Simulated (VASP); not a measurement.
KTaO3 (cubic perovskite) is relaxed at rising pressure, each step from the one before. Symmetry mostly holds the structure type, and other phases were not tried. The k-mesh is the same at every pressure.

Here is the system:

```yaml
crystal:
  lattice:
    - [3.95856, 0.00000, 0.00000]
    - [0.00000, 3.95856, 0.00000]
    - [0.00000, 0.00000, 3.95856]
  atoms:
    - { symbol: K, position: [0.00000, 0.00000, 0.00000] }
    - { symbol: Ta, position: [0.50000, 0.50000, 0.50000] }
    - { symbol: O, position: [0.50000, 0.00000, 0.50000] }
    - { symbol: O, position: [0.00000, 0.50000, 0.50000] }
    - { symbol: O, position: [0.50000, 0.50000, 0.00000] }
```

Level of theory: LDA (Ceperley-Alder, Perdew-Zunger), VASP's LDA PAW potentials (set 64) (plane waves; VASP). Numerical set-up: 620 eV cut-off, 6×6×6 Γ-centred mesh, Gaussian smearing of 0.050 eV, potentials K_sv Ta_pv O.

Unless said otherwise, spin-orbit coupling is left out, though it shifts the bands of the heavy elements here.

| P (GPa) | V (Å³/atom) | H − H(0) (eV/atom) | space group | gap on the mesh (eV) | k-mesh |
|---|---|---|---|---|---|
| 0 | 12.41 | 0.000 | Pm-3m | 2.07 | 6×6×6 |
| 5 | 12.14 | 0.384 | Pm-3m | 2.11 | 6×6×6 |
| 10 | 11.90 | 0.759 | Pm-3m | 2.15 | 6×6×6 |
| 20 | 11.50 | 1.490 | Pm-3m | 2.21 | 6×6×6 |
| 30 | 11.14 | 2.197 | Pm-3m | 2.26 | 6×6×6 |
| 45 | 10.70 | 3.219 | Pm-3m | 2.32 | 6×6×6 |

Pressures at which the relaxation failed are left out.

The compound is KTaO3 in the cubic perovskite structure.
